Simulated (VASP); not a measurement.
SnGeTe3, 10 atoms in the cell. It takes space group R-3 (No. 148, trigonal). The conventional cell has a = 7.256 Å, b = 7.256 Å, c = 22.554 Å, α = 90.00°, β = 90.00°, γ = 120.00°. Around Sn (site symmetry 3) lie 6 Te at 3.11 Å. Around Ge (site symmetry 3) lie 1 Ge at 2.46 Å and 3 Te at 2.62 Å. Te (site symmetry 1) has 1 Ge at 2.62 Å as nearest neighbours. The cell was built by a generator and needn't be a form met in nature.

| Quantity | Value |
| --- | --- |
| Program | VASP 6.6.1 |
| Task | relaxation of cell and atoms |
| Functional | PBE |
| Potentials or basis | VASP PAW PBE potentials, release 64 (Sn_d, Ge_d, Te) |
| Cutoff | 520 eV |
| k mesh | 6 × 6 × 6 |
| Occupations | gaussian, width 0.1 eV |
| Spin | no spin polarisation |
| Further INCAR settings | ALGO = Normal; EDIFF = 1e-06; IBRION = 2; EDIFFG = -0.01; NSW = 90; ISIF = 3 |

Potentials or basis: VASP PAW PBE potentials, release 64 (Sn_d, Ge_d, Te).

Command:

```sh
$ cat potpaw_PBE.64/Sn_d/POTCAR potpaw_PBE.64/Ge_d/POTCAR potpaw_PBE.64/Te/POTCAR > POTCAR
$ mpirun -np 4 vasp_std > vasp.out
```

Hardware: 4 MPI ranks on AMD EPYC 9R45 96-Core Processor (Zen 5) (shared host).

Q: How long does it take, and how much memory?

A: Wall time 39 min on 4 MPI ranks on AMD EPYC 9R45 96-Core Processor (Zen 5) (shared host), peak memory 1.1 GiB a rank. Counts: scf iterations 164, k points 40, ion steps 24.
